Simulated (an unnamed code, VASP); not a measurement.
# AlAs (honeycomb AlAs, 3 layers, AA' stacking): VASP beside the unnamed code, part 2 of 2

Wanted: the spread between two codes on one cell, functional and k mesh. The structure shown is the end of the unnamed-code relaxation below.

VASP 6.6.1 and the unnamed code.

So far: Set-up; the unnamed code: relaxation, PBE with D3(BJ); VASP: single point, PBE with D3(BJ).

**3. VASP: single point, PBE with D3(BJ) (continued)**

Level of this step: PBE with D3(BJ); plane waves and PAW (As, Al) (VASP).

Numbers of over 12 decimals in the logs are rounded to 6 here.

OUTCAR, selected parts (step 3):

```text
ion  position               nearest neighbor table
   1  0.667  0.333  0.360-   4 2.39   4 2.39   4 2.39
   2  0.333  0.667  0.494-   5 2.46   5 2.46   5 2.46   6 2.67   4 2.76
   3  0.667  0.333  0.633-   6 2.46   6 2.46   6 2.46   5 2.65
   4  0.333  0.667  0.384-   1 2.39   1 2.39   1 2.39   2 2.76
   5  0.667  0.333  0.528-   2 2.46   2 2.46   2 2.46   3 2.65   6 2.95   6 2.95   6 2.95
   6  0.333  0.667  0.600-   3 2.46   3 2.46   3 2.46   2 2.67   5 2.95   5 2.95   5 2.95

  LATTYP: Found a hexagonal cell.
 ALAT       =     4.0115272109
 C/A-ratio  =     6.2569686507

 Subroutine GETGRP returns: Found  6 space group operations
 (whereof  6 operations were pure point group operations)

The static configuration has the point symmetry C_3v.

 Found      7 irreducible k-points:

   k-points           NKPTS =      7   k-points in BZ     NKDIM =      7   number of bands    NBANDS=     18

   dimension x,y,z NGX =    30 NGY =   30 NGZ =  192
   dimension x,y,z NGXF=    60 NGYF=   60 NGZF=  384

   ENCUT  =  500.0 eV  36.75 Ry    6.06 a.u.   7.31  7.31 45.76*2*pi/ulx,y,z

   NELECT =      24.0000    total number of electrons

 k-points in reciprocal lattice and weights: Automatic mesh
   0.00000000  0.00000000  0.00000000       0.028
   0.16666667  0.00000000  0.00000000       0.167
   0.33333333 -0.00000000  0.00000000       0.167
   0.50000000 -0.00000000  0.00000000       0.083
   0.16666667  0.16666667  0.00000000       0.167
   0.33333333  0.16666667  0.00000000       0.333
   0.33333333  0.33333333  0.00000000       0.056

 dipolmoment           0.000000      0.000000     -0.123898 electrons x Angstroem

 average (electrostatic) potential at core
       1 -54.4118       2 -56.0062       3 -55.9321       4 -81.2863       5 -82.7295
       6 -82.7272

 E-fermi :  -1.2693

 k-point     1 :       0.0000    0.0000    0.0000
  band No.  band energies     occupation
    ...
      8      -2.5502      2.00000
      9      -2.5502      2.00000
     10      -2.1464      2.00000
     11      -1.4992      1.98007
     12      -1.4992      1.98007
     13      -1.1538      0.18058
     14       0.3365      0.00000
     15       0.7917      0.00000
     16       1.5573      0.00000
     17       1.5573      0.00000
    ...

 k-point     2 :       0.1667    0.0000    0.0000
  band No.  band energies     occupation
    ...
      8      -3.9277      2.00000
      9      -2.9518      2.00000
     10      -2.8280      2.00000
     11      -1.9673      2.00000
     12      -1.8508      1.99998
     13      -0.1397      0.00000
     14       1.0518      0.00000
     15       1.2649      0.00000
     16       1.6946      0.00000
     17       2.1473      0.00000
    ...

 k-point     3 :       0.3333   -0.0000    0.0000
  band No.  band energies     occupation
    ...
      8      -4.5317      2.00000
      9      -3.5078      2.00000
     10      -3.3170      2.00000
     11      -2.3910      2.00000
     12      -1.9056      1.99999
     13      -0.8168      0.00023
     14       0.4199      0.00000
     15       0.8826      0.00000
     16       1.4330      0.00000
     17       1.9588      0.00000
    ...

 Edisp (eV)   -1.50998

  Total       0.15125     0.15125     0.11096     0.00000     0.00000     0.00000
  in kB       0.69277     0.69277     0.50824     0.00000     0.00000     0.00000
  external pressure =        0.63 kB  Pullay stress =        0.00 kB

  energy-cutoff  :      500.00
  volume of cell :      349.80
      direct lattice vectors                 reciprocal lattice vectors
     4.011527211  0.000000000  0.000000000     0.249281620  0.143922810  0.000000000
    -2.005763605  3.474084473  0.000000000     0.000000000  0.287845620  0.000000000
     0.000000000  0.000000000 25.100000000     0.000000000  0.000000000  0.039840637

 POSITION                                       TOTAL-FORCE (eV/Angst)
 -----------------------------------------------------------------------------------
      2.00576      1.15803      9.04817         0.000000      0.000000     -0.010983
      0.00000      2.31606     12.40315         0.000000      0.000000     -0.029647
      2.00576      1.15803     15.89605        -0.000000      0.000000      0.024363
      0.00000      2.31606      9.63858        -0.000000      0.000000      0.005784
      2.00576      1.15803     13.24218        -0.000000     -0.000000      0.008027
      0.00000      2.31606     15.07187        -0.000000     -0.000000      0.002457
 -----------------------------------------------------------------------------------
    total drift:                               -0.000000      0.000000      0.000051

  FREE ENERGIE OF THE ION-ELECTRON SYSTEM (eV)
  ---------------------------------------------------
  free  energy   TOTEN  =       -28.1668570292 eV

  energy  without entropy=      -28.1614469568  energy(sigma->0) =      -28.16415199

 vacuum level on the upper side and lower side of the slab         2.889         4.498

 total charge
# of ion       s       p       d       tot
------------------------------------------
    1        1.216   1.623   0.021   2.860
    2        1.230   1.597   0.034   2.861
    3        1.236   1.583   0.029   2.848
    4        0.421   0.356   0.000   0.778
    5        0.395   0.360   0.000   0.755
    6        0.398   0.360   0.000   0.758
--------------------------------------------------
tot          4.896   5.880   0.084  10.860

[... 3 further parts left out ...]
```

**4. Side by side**

Known differences besides the potentials themselves: the data sets hold 54 valence electrons in the unnamed code (on its default PAW (the set named soft_2) files) and 24 in VASP; the cutoff is 420 eV in the unnamed code and 500 eV in VASP; the unnamed code's pressure holds a Pulay correction, VASP's none. Total energies have different zeros and are not compared.

Compared:

```tsv
quantity	unnamed code	VASP	difference
pressure (GPa)	0.00	0.06	-0.07
gap on the k mesh (eV)	0.214	0.211	+0.003
```

The largest component of a force difference here is 31 meV/Å. A gap on the mesh is an upper bound, since the band edges may lie between its points. Where the cell holds vacuum, a pressure given here is an average over it and none of the material.

**5. Summary of results**

| Item | Value |
| --- | --- |
| difference in gap on the k mesh (single point, PBE with D3(BJ)) | 0.0028 eV |
| r.m.s. force difference (single point, PBE with D3(BJ)) | 11 meV/Å |

In words: The r.m.s. force difference is 11 meV/Å (single point, PBE with D3(BJ)), within the 12 meV/Å picked in this series as the mark of a large difference. The data sets hold unlike numbers of valence electrons (54 in the unnamed code and 24 in VASP), so part of the differences may come from the potentials. Such differences can come from data sets, numerical settings and the points named under the comparisons, not from the functional's error against experiment.

Measured cost of the runs behind these results (AlAs, 6 atoms, k-mesh 6×6×1), on shared hosts:

| program | run | level | cutoff | hardware | wall time |
| --- | --- | --- | --- | --- | --- |
| VASP | SCF | PBE+D3(BJ) | 500 eV | 2 MPI ranks of AMD EPYC 7R43 (Zen 3) | not given |
| unnamed code | cell relaxation | PBE-D3(BJ) | 420 eV | 2 threads of Arm Neoverse V1 | 66 s |

[Lines on the potential files, build, host, timing and source positions are cut from VASP's logs without a mark.]

[Logs are printed without paths, hosts, clocks, repeated set-up lines and the standing remarks that a program may print on its own settings, such as how far it seeks lower states.]

[Hosts, paths, dates, database ids (printed as entryN), source tags and the programs' standing remarks are cut or masked in the printed files.]

[VASP runs that did not converge can be left out without a line of their own.]
